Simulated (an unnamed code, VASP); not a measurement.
# CsAl3P in two plane-wave programs, part 2 of 2

One calculation is typed for both programs; each brings its own data sets. How far apart do they land? The cell is taken from a series of runs on this material, whose earlier steps may have relaxed, scaled, displaced or heated it; both programs get it as it stands.

VASP 6.6.1 and the unnamed code.

So far: The structure; the unnamed code: relaxation of cell and atoms, PBEsol.

**3. VASP: relaxation of cell and atoms, PBEsol**

Level of this step: VASP Kohn-Sham DFT of a periodic cell, PBEsol, VASP PAW PBE potentials, recommended; plane waves and PAW (Cs_sv, P, Al) (VASP).

The same cell, functional, mesh and smearing now go to VASP, with its own data sets.

Lines of VASP's logs that name or quote its potential files are left out.

INCAR reads:

```
SYSTEM = CsAl3P
  ALGO = Normal
  EDIFF = 1E-6
  EDIFFG = -0.015
  ENCUT = 600
  GGA = PS
  IBRION = 2
  ISIF = 3
  ISMEAR = -1
  LASPH = .TRUE.
  LCHARG = .FALSE.
  LREAL = .FALSE.
  LWAVE = .FALSE.
  NELM = 80
  NSW = 90
  PREC = Accurate
  SIGMA = 0.05
```

POSCAR reads:

```
CsAl3P
1.0
    5.4380000000      0.0000000000      0.0000000000
    0.0000000000      5.4380000000      0.0000000000
    0.0000000000      0.0000000000      5.4380000000
Cs P Al
1 1 3
Direct
    0.0000000000      0.0000000000      0.0000000000
    0.5000000000      0.5000000000      0.5000000000
    0.5000000000      0.5000000000      0.0000000000
    0.5000000000      0.0000000000      0.5000000000
    0.0000000000      0.5000000000      0.5000000000
```

KPOINTS reads:

```
k-points
0
G
  5 5 5
  0 0 0
```

Potentials, in the order of the species: Cs_sv, P and Al (PBE family, release 64).

Run with:

```
$ mpirun -np 1 vasp_std > vasp.out
```

Numbers of over 12 decimals in the logs are rounded to 6 here.

The log of the run:

```text
[banner, memory and clock lines left out]
POSCAR found type information on POSCAR CsP Al
 POSCAR found :  3 types and       5 ions
|                                                                             |
|                                                                             |
|     You enforced a specific xc type in the INCAR file but a different       |
|     [... a line on the potential file left out ...]
|     I HOPE YOU KNOW WHAT YOU ARE DOING!                                     |
|                                                                             |

 LDA part: xc-table for (Slater+PW92), standard interpolation
 POSCAR, INCAR and KPOINTS ok, starting setup
 FFT: planning ... GRIDC
 FFT: planning ... GRID_SOFT
 FFT: planning ... GRID
 WAVECAR not read
 entering main loop
N       E                     dE             d eps       ncg     rms          rms(c)
DAV:   1     0.938800977786E+02    0.93880E+02   -0.89533E+03   300   0.134E+03
DAV:   2    -0.562721346772E+01   -0.99507E+02   -0.98218E+02   455   0.167E+02
DAV:   3    -0.158768637328E+02   -0.10250E+02   -0.10135E+02   391   0.543E+01
DAV:   4    -0.160614667427E+02   -0.18460E+00   -0.18384E+00   384   0.893E+00
DAV:   5    -0.160639416595E+02   -0.24749E-02   -0.24738E-02   428   0.104E+00    0.366E+00
DAV:   6    -0.158421353694E+02    0.22181E+00   -0.72714E-01   391   0.334E+00    0.211E+00
DAV:   7    -0.158260995914E+02    0.16036E-01   -0.77319E-02   363   0.138E+00    0.103E+00
DAV:   8    -0.158156409886E+02    0.10459E-01   -0.20394E-02   349   0.680E-01    0.145E-01
DAV:   9    -0.158148123748E+02    0.82861E-03   -0.30503E-03   412   0.241E-01    0.980E-02
DAV:  10    -0.158147963025E+02    0.16072E-04   -0.37809E-04   391   0.112E-01    0.264E-02
DAV:  11    -0.158147919176E+02    0.43849E-05   -0.19674E-05   426   0.246E-02    0.120E-02
DAV:  12    -0.158147916090E+02    0.30858E-06   -0.59261E-06   391   0.126E-02
   1 F= -.15814792E+02 E0= -.15790761E+02  d E =-.158148E+02
[...]
2 F= -.16311406E+02 E0= -.16289906E+02  d E =-.496614E+00
[...]
3 F= -.16386852E+02 E0= -.16367917E+02  d E =-.572060E+00
       N       E                     dE             d eps       ncg     rms          rms(c)
DAV:   1    -0.163997911630E+02   -0.12939E-01   -0.25139E-01   300   0.283E+00    0.476E-01
DAV:   2    -0.163911952361E+02    0.85959E-02   -0.18789E-02   300   0.790E-01    0.226E-01
DAV:   3    -0.163887901427E+02    0.24051E-02   -0.93256E-03   328   0.530E-01    0.574E-02
DAV:   4    -0.163887560048E+02    0.34138E-04   -0.65695E-04   314   0.135E-01    0.370E-02
DAV:   5    -0.163887443590E+02    0.11646E-04   -0.47639E-05   370   0.421E-02    0.195E-02
DAV:   6    -0.163887449026E+02   -0.54361E-06   -0.17596E-05   321   0.251E-02    0.408E-03
DAV:   7    -0.163887446232E+02    0.27936E-06   -0.14962E-06   192   0.790E-03
   4 F= -.16388745E+02 E0= -.16370624E+02  d E =-.573953E+00
[... lines that VASP prints between these steps are left out, but for these:]
 ZBRENT: extrapolating
 reached required accuracy - stopping structural energy minimisation
```

From OUTCAR (step 3):

```text
 ion  position               nearest neighbor table
   1  0.000  0.000  0.000-
   2  0.500  0.500  0.500-   3 2.72   4 2.72   5 2.72   3 2.72   4 2.72   5 2.72
   3  0.500  0.500  0.000-   2 2.72   2 2.72
   4  0.500  0.000  0.500-   2 2.72   2 2.72
   5  0.000  0.500  0.500-   2 2.72   2 2.72

----------------------------------------------------------------------------------------

  volume of cell :     160.8117

  direct lattice vectors                    reciprocal lattice vectors
     5.438000000  0.000000000  0.000000000     0.183891136  0.000000000  0.000000000
     0.000000000  5.438000000  0.000000000     0.000000000  0.183891136  0.000000000
     0.000000000  0.000000000  5.438000000     0.000000000  0.000000000  0.183891136

 Following reciprocal coordinates:
            Coordinates               Weight
  0.000000  0.000000  0.000000      1.000000
  0.200000  0.000000  0.000000      6.000000
  0.400000  0.000000  0.000000      6.000000
  0.200000  0.200000  0.000000     12.000000
  0.400000  0.200000  0.000000     24.000000
  0.400000  0.400000  0.000000     12.000000
  0.200000  0.200000  0.200000      8.000000
  0.400000  0.200000  0.200000     24.000000
  0.400000  0.400000  0.200000     24.000000
  0.400000  0.400000  0.400000      8.000000
   k-points           NKPTS =     10   k-points in BZ     NKDIM =     10   number of bands    NBANDS=     15
   number of dos      NEDOS =    301   number of ions     NIONS =      5
   total plane-waves  NPLWV = 110592
   dimension x,y,z NGX =    48 NGY =   48 NGZ =   48
   dimension x,y,z NGXF=    96 NGYF=   96 NGZF=   96
   ions per type =               1   1   3
   NGX,Y,Z   is equivalent  to a cutoff of  14.67, 14.67, 14.67 a.u.
   NGXF,Y,Z  is equivalent  to a cutoff of  29.35, 29.35, 29.35 a.u.
 SYSTEM =  CsAl3P
[...]
2.53992      2.53992      2.53992        -0.000000      0.000000      0.000000
      2.53992      2.53992      0.00000        -0.000000      0.000000      0.000000
      2.53992      0.00000      2.53992         0.000000      0.000000      0.000000
      0.00000      2.53992      2.53992         0.000000      0.000000      0.000000
 -----------------------------------------------------------------------------------
    total drift:                               -0.000000     -0.000000     -0.000000

  FREE ENERGIE OF THE ION-ELECTRON SYSTEM (eV)
  ---------------------------------------------------
  free  energy   TOTEN  =       -16.3868519414 eV

  energy  without entropy=      -16.3489822845  energy(sigma->0) =      -16.36791711

--------------------------------------- Ionic step        4  -------------------------------------------

 number of electron      22.9999999 magnetization

 Free energy of the ion-electron system (eV)
  ---------------------------------------------------
  PAW double counting   =      1254.48156798    -1085.01038268
  entropy T*S    EENTRO =        -0.03624174
  ext. energy  EPLUGINS =         0.00000000
  ---------------------------------------------------
  free energy    TOTEN  =       -16.38874462 eV

  energy without entropy =      -16.35250288  energy(sigma->0) =      -16.37062375

 E-fermi :   4.5836

 val. band max:        4.5201710072   @ k =   0.4000   0.0000   0.0000
 cond. band min:       4.5888980173   @ k =   0.2000   0.2000   0.2000
 fundamental gap:      0.0687270101
 Fermi energy:         4.5836255366

 k-point     1 :       0.0000    0.0000    0.0000
  band No.  band energies     occupation
      1     -17.2533      2.00000
      2      -7.5304      2.00000
      3      -4.2988      2.00000
      4      -4.2988      2.00000
      5      -4.2988      2.00000
      6      -0.0022      2.00000
      7      -0.0022      2.00000
      8      -0.0022      2.00000
      9       0.8238      2.00000
     10       1.2716      2.00000
     11       1.2716      2.00000
     12       7.0644      0.00000
     13       7.0644      0.00000
     14       7.0644      0.00000
     15       7.5373      0.00000

 k-point     2 :       0.2000    0.0000    0.0000
  band No.  band energies     occupation
      1     -17.2493      2.00000
      2      -7.4989      2.00000
      3      -4.3612      2.00000
      4      -4.2742      2.00000
      5      -4.2742      2.00000
      6      -1.1467      2.00000
      7      -0.0202      2.00000
      8      -0.0202      2.00000
      9       1.3485      2.00000
     10       1.4191      2.00000
     11       2.6793      2.00000
     12       5.6520      0.00000
     13       5.9163      0.00000
     14       5.9163      0.00000
     15       6.8787      0.00000

 k-point     3 :       0.4000    0.0000    0.0000
  band No.  band energies     occupation
      1     -17.2429      2.00000
      2      -7.4487      2.00000
      3      -4.4207      2.00000
      4      -4.2334      2.00000
      5      -4.2334      2.00000
      6      -2.0544      2.00000
      7      -0.0545      2.00000
      8      -0.0545      2.00000
      9       1.7297      2.00000
     10       1.9871      2.00000
     11       4.5202      1.56117
     12       4.6958      0.19186
     13       5.4145      0.00000
     14       5.4145      0.00000
     15       6.2798      0.00000

------------------------ aborting loop because EDIFF is reached ----------------------------------------

  FORCE on cell =-STRESS in cart. coord.  units (eV):
  Direction    XX          YY          ZZ          XY          YZ          ZX
  --------------------------------------------------------------------------------------
  augment   -28.93433   -28.93433   -28.93433    -0.00000     0.00000     0.00000
  -------------------------------------------------------------------------------------
  Total        0.0342072      0.0342072      0.0342072     -0.0000000     -0.0000000      0.0000000
  in kB        0.4234619      0.4234619      0.4234619     -0.0000000     -0.0000000      0.0000000
  external PRESSURE =       0.4234619 kB  Pullay stress =       0.0000000 kB

 VOLUME and BASIS-vectors are now :
 -----------------------------------------------------------------------------
  energy-cutoff  :      600.00
  volume of cell :      129.42
      direct lattice vectors                 reciprocal lattice vectors
     5.058298047  0.000000000  0.000000000     0.197694954 -0.000000000 -0.000000000
     0.000000000  5.058298047  0.000000000    -0.000000000  0.197694954  0.000000000
     0.000000000 -0.000000000  5.058298047    -0.000000000 -0.000000000  0.197694954

 POSITION                                       TOTAL-FORCE (eV/Angst)
 -----------------------------------------------------------------------------------
      0.00000      0.00000      0.00000         0.000000     -0.000000      0.000000
      2.52915      2.52915      2.52915        -0.000000      0.000000      0.000000
      2.52915      2.52915      0.00000        -0.000000     -0.000000      0.000000
      2.52915      0.00000      2.52915         0.000000      0.000000      0.000000
      0.00000      2.52915      2.52915         0.000000     -0.000000      0.000000
 -----------------------------------------------------------------------------------
    total drift:                               -0.000000     -0.000000     -0.000000

  FREE ENERGIE OF THE ION-ELECTRON SYSTEM (eV)
  ---------------------------------------------------
  free  energy   TOTEN  =       -16.3887446232 eV

  energy  without entropy=      -16.3525028830  energy(sigma->0) =      -16.37062375

 reached required accuracy - stopping structural energy minimisation

[... 7 further parts left out ...]
```

CONTCAR:

```
CsAl3P
   1.00000000000000
     5.0582980468166667    0.0000000000000000    0.0000000000000000
     0.0000000000000000    5.0582980468166667    0.0000000000000000
     0.0000000000000000   -0.0000000000000000    5.0582980468166667
  Cs              P               Al
     1     1     3
Direct
     0.0000000000000000    0.0000000000000000    0.0000000000000000
     0.5000000000000000    0.5000000000000000    0.5000000000000000
     0.5000000000000000    0.5000000000000000    0.0000000000000000
     0.5000000000000000    0.0000000000000000    0.5000000000000000
     0.0000000000000000    0.5000000000000000    0.5000000000000000
```

This run has no spin polarisation. Its electron count is odd, so without a moment it is a metal by construction. After so large a change of volume the plane waves of the start cell no longer fit, so the final stress carries a basis-set error.

**4. Comparison**

Known differences besides the potentials themselves: the cutoff is 420 eV in the unnamed code and 600 eV in VASP; the unnamed code makes its cores anew for this functional, VASP keeps those of its PBE data sets; the unnamed code adds a Pulay correction to the stress that steers its cell, VASP none. Total energies have different zeros and are not compared.

The two programs side by side:

```csv
quantity,unnamed code,VASP,difference
volume (Å³),129.42,129.42,+0.00 %
"edge a after relaxation, in the typed setting (Å)",5.058,5.058,+0.00 %
```

**5. Results**

- difference in volume (relaxation of cell and atoms, PBEsol): -7.4e-4 %

The difference in volume is -7.4e-4 % (relaxation of cell and atoms, PBEsol), within the 1.2 % picked in this series as the mark of a large difference, as far as the stopping tolerances let one tell. Such differences can come from data sets, numerical settings and the points named under the comparisons, not from the functional's error against experiment.

[Lines on the potential files, build, host, timing and source positions are cut from VASP's logs without a mark.]

[Logs are printed without paths, hosts, clocks, repeated set-up lines and the standing remarks that a program may print on its own settings, such as how far it seeks lower states.]

[Hosts, paths, dates, database ids (printed as entryN), source tags and the programs' standing remarks are cut or masked in the printed files.]

[VASP runs that did not converge can be left out without a line of their own.]
